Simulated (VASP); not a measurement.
## Te2Pd: single point with PBE+D3(BJ)

Slab: Te2Pd, a slab with vacuum.

```
Pd Te
1.0
     3.77693    0.00000    0.00000
    -1.88846    3.27092    0.00000
     0.00000    0.00000   32.00000
Pd Te
1 2
Direct
  0.00000 0.00000 0.50000
  0.33333 0.66667 0.55005
  0.66667 0.33333 0.44995
```

The cell was built by a generator and needn't be a form met in nature.

* Program: VASP 6.6.1
* Task: single point
* Functional: PBE
* Dispersion: D3(BJ)
* Potentials or basis: VASP PAW PBE potentials, release 64 (Pd, Te)
* Cutoff: 520 eV
* k mesh: 15 × 15 × 1
* Occupations: gaussian, width 0.1 eV
* Spin: no spin polarisation

- Largest force: 0.328 eV/Å
- Band gap on the k mesh: none (metal or under the smearing width)
- Dispersion energy per atom: -0.353 eV

Forces on the atoms (eV/Å):
```
Pd   0.000  0.000  0.000
Te   0.000  0.000 -0.328
Te   0.000  0.000  0.328
```

Levels at points of the mesh, in eV from the Fermi level:
```
           k point  band 7  band 8  band 9  band 10  band 11  band 12  band 13  band 14  band 15  band 16
(0.00, 0.00, 0.00)   -3.44   -2.54   -1.51     0.57     0.57     2.02     2.02     3.73     4.13     4.57
```

It took 4.5 min on 1 thread of Intel(R) Xeon(R) Platinum 8559C (Emerald Rapids), with other jobs on the host, peak memory 0.58 GiB.

The run has no spin-orbit coupling, so splittings on Te are missing.
